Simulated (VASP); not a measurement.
Level of theory: r2SCAN meta-GGA, VASP's PBE PAW potentials (set 64) (plane waves; VASP).

A VASP calculation is set up with these files.

### KPOINTS
```
kpoints
0
G
 12 12 6
0 0 0
```

**POSCAR**
```
Er
1
    1.7691159330    -3.0641982244    -0.0000000000
    1.7691159330     3.0641982244     0.0000000000
    0.0000000000    -0.0000000000     5.4536717334
Er
2
Direct
  0.3333330000   0.6666670000   0.2500000000
  0.6666670000   0.3333330000   0.7500000000
```

**INCAR**
```
SYSTEM = Er
PREC = Accurate
ENCUT = 480
EDIFF = 1E-7
NELM = 100
ALGO = Normal
LREAL = .FALSE.
LASPH = .TRUE.
ISMEAR = 1
SIGMA = 0.1
METAGGA = R2SCAN
LMIXTAU = .TRUE.
LMAXMIX = 6
LWAVE = .FALSE.
LCHARG = .FALSE.
ISIF = 3
IBRION = 2
NSW = 40
EDIFFG = -0.01
PSTRESS = 20
```

POTCAR, in this order: Er_3 (PBE.64 set). Program: vasp_std.

Output

### OSZICAR
```
       N       E                     dE             d eps       ncg     rms          rms(c)
DAV:   1    -0.920792725877E+01   -0.92079E+01   -0.86583E+03  3132   0.135E+03
DAV:   2    -0.668261324597E+02   -0.57618E+02   -0.56225E+02  3327   0.579E+02
DAV:   3    -0.695625635915E+02   -0.27364E+01   -0.26026E+01  3523   0.671E+01
DAV:   4    -0.696800363661E+02   -0.11747E+00   -0.11421E+00  3599   0.107E+01
DAV:   5    -0.696879448636E+02   -0.79085E-02   -0.77666E-02  3390   0.239E+00    0.300E+01
DAV:   6    -0.680422084996E+02    0.16457E+01   -0.35043E-01  3204   0.121E+01    0.164E+01
DAV:   7    -0.666113419406E+02    0.14309E+01   -0.52967E-01  3536   0.125E+01    0.130E+00
DAV:   8    -0.679710139738E+02   -0.13597E+01   -0.51055E-01  3768   0.912E+00    0.315E+00
DAV:   9    -0.678357298999E+02    0.13528E+00   -0.52925E-02  3178   0.321E+00    0.984E-01
DAV:  10    -0.678022243651E+02    0.33506E-01   -0.17571E-03  3261   0.635E-01    0.104E+00
DAV:  11    -0.678063967388E+02   -0.41724E-02   -0.16196E-02  2497   0.169E+00    0.479E-01
DAV:  12    -0.677952834507E+02    0.11113E-01   -0.65610E-02  2964   0.295E+00    0.374E-01
DAV:  13    -0.678022304108E+02   -0.69470E-02   -0.35464E-03  3169   0.833E-01    0.195E-01
DAV:  14    -0.678023461534E+02   -0.11574E-03   -0.99323E-05  3382   0.138E-01    0.999E-02
DAV:  15    -0.678028663486E+02   -0.52020E-03   -0.77407E-04  3174   0.332E-01    0.597E-02
DAV:  16    -0.678030274307E+02   -0.16108E-03   -0.57196E-05  3287   0.113E-01    0.627E-02
DAV:  17    -0.678028808859E+02    0.14654E-03   -0.68982E-05  3096   0.105E-01    0.811E-03
DAV:  18    -0.678028765231E+02    0.43628E-05   -0.94266E-06  3209   0.434E-02    0.193E-02
DAV:  19    -0.678028723386E+02    0.41844E-05   -0.72637E-06  3084   0.412E-02    0.494E-02
DAV:  20    -0.678029203106E+02   -0.47972E-04   -0.41082E-05  3356   0.850E-02    0.138E-03
DAV:  21    -0.678029174393E+02    0.28713E-05   -0.19436E-06  3194   0.199E-02    0.434E-03
DAV:  22    -0.678029181859E+02   -0.74652E-06   -0.43051E-08  1313   0.472E-03    0.260E-03
DAV:  23    -0.678029118458E+02    0.63400E-05   -0.11680E-07  1659   0.799E-03    0.933E-04
DAV:  24    -0.678029141801E+02   -0.23343E-05   -0.42144E-08  1298   0.892E-03    0.391E-04
DAV:  25    -0.678029145252E+02   -0.34508E-06   -0.31587E-08  1243   0.483E-03    0.352E-04
DAV:  26    -0.678029141111E+02    0.41410E-06   -0.17586E-08  1228   0.627E-03    0.151E-04
DAV:  27    -0.678029145784E+02   -0.46734E-06   -0.13405E-08  1228   0.356E-03    0.224E-04
DAV:  28    -0.678029145502E+02    0.28257E-07   -0.87452E-09  1228   0.451E-03
   1 F= -.67064821E+02 E0= -.67065352E+02  d E =-.670648E+02
       N       E                     dE             d eps       ncg     rms          rms(c)
DAV:   1    -0.678028367700E+02    0.77808E-04   -0.10148E-03  2965   0.404E-01    0.218E-02
DAV:   2    -0.678028270598E+02    0.97102E-05   -0.33149E-05  3287   0.794E-02    0.139E-02
DAV:   3    -0.678028249418E+02    0.21181E-05   -0.34810E-06  3428   0.304E-02    0.589E-03
DAV:   4    -0.678028239017E+02    0.10401E-05   -0.25175E-06  3747   0.177E-02    0.453E-03
DAV:   5    -0.678028239297E+02   -0.28010E-07   -0.19910E-07  1716   0.445E-03
   2 F= -.67064831E+02 E0= -.67065343E+02  d E =-.977832E-05
```

**OUTCAR**
```
------------------------ aborting loop because EDIFF is reached ----------------------------------------
  FORCE on cell =-STRESS in cart. coord.  units (eV):
  Direction    XX          YY          ZZ          XY          YZ          ZX
  --------------------------------------------------------------------------------------
  Total        0.7418923      0.7418920      0.7346969      0.0000000     -0.0000000     -0.0000000
  in kB       20.1056614     20.1056552     19.9106640      0.0000000     -0.0000000     -0.0000000
  external PRESSURE =       0.0406602 kB  Pullay stress =      20.0000000 kB
  volume of cell :       59.12
      direct lattice vectors                 reciprocal lattice vectors
     1.769437489 -3.064755160  0.000000000     0.282575679 -0.163145169 -0.000000000
     1.769437489  3.064755160 -0.000000000     0.282575679  0.163145169  0.000000000
     0.000000000 -0.000000000  5.450948209     0.000000000  0.000000000  0.183454321
 POSITION                                       TOTAL-FORCE (eV/Angst)
 -----------------------------------------------------------------------------------
      1.76944      1.02159      1.36274        -0.000000     -0.000000      0.000000
      1.76944     -1.02159      4.08821         0.000000      0.000000      0.000000
 -----------------------------------------------------------------------------------
    total drift:                                0.000002      0.000087     -0.000011
  FREE ENERGIE OF THE ION-ELECTRON SYSTEM (eV)
  ---------------------------------------------------
  free  energy   TOTEN  =       -67.8028239297 eV

  energy  without entropy=      -67.8043604609  energy(sigma->0) =      -67.80333611
  enthalpy is  TOTEN    =       -67.0648305361 eV   P V=        0.7379933936

 reached required accuracy - stopping structural energy minimisation
```
(Selected blocks of OUTCAR.)

File CONTCAR:
```
Er
   1.00000000000000
     1.7694374894284501   -3.0647551599845757    0.0000000000000000
     1.7694374894284501    3.0647551599845757   -0.0000000000000000
     0.0000000000000000   -0.0000000000000000    5.4509482094987645
  Er
     2
Direct
     0.3333330000000032    0.6666669999999968    0.2500000000000000
     0.6666669999999968    0.3333330000000032    0.7500000000000000
```

File OUTCAR:
```
 val. band max:        3.0754118382   @ k =   0.4167   0.1667   0.3333

 cond. band min:       3.1111003072   @ k =   0.3333   0.0833   0.1667


 Fermi energy:         3.1033646177

 k-point     1 :       0.0000    0.0000    0.0000
  band No.  band energies     occupation
      1     -22.8323      2.00000
      2     -22.2368      2.00000
      3     -22.2368      2.00000
      4     -22.1184      2.00000
      5     -22.1184      2.00000
      6     -22.0672      2.00000
      7      -2.6959      2.00000
      8       0.7944      2.00000
      9       4.2282     -0.00000
     10       5.2957      0.00000
     11       5.2957      0.00000
     12       5.9171      0.00000
     13       6.1500      0.00000

 k-point     2 :       0.0833    0.0000    0.0000
  band No.  band energies     occupation
      1     -22.8168      2.00000
      2     -22.2662      2.00000
      3     -22.2472      2.00000
      4     -22.1497      2.00000
      5     -22.1216      2.00000
      6     -22.0749      2.00000
      7      -2.5196      2.00000
      8       0.9604      2.00000
      9       4.0500     -0.00000
     10       4.8583     -0.00000
     11       5.4626      0.00000
     12       5.9275      0.00000
     13       6.2328      0.00000

 k-point     3 :       0.1667    0.0000    0.0000
  band No.  band energies     occupation
      1     -22.7725      2.00000
      2     -22.3468      2.00000
      3     -22.2748      2.00000
      4     -22.2331      2.00000
      5     -22.1314      2.00000
      6     -22.0983      2.00000
      7      -2.0140      2.00000
      8       1.4050      2.00000
      9       3.5999     -0.00000
     10       4.1516     -0.00000
     11       5.4472      0.00000
     12       5.9183      0.00000
     13       5.9764      0.00000

 k-point     4 :       0.2500    0.0000    0.0000
  band No.  band energies     occupation
      1     -22.7054      2.00000
      2     -22.4580      2.00000
      3     -22.3416      2.00000
...
```

The 4f electrons are frozen in the core of the lanthanide potential, so the 4f levels and their magnetism are missing, and the run is not spin-polarized. Er is a metal: the "val. band max" and "cond. band min" lines only give the levels next to the Fermi energy on this k-mesh, not a band gap.

The crystal is elemental Er in the hcp structure. This run relaxes it under an external pressure of 2 GPa. Symmetry was kept, so distortions that lower it aren't found.
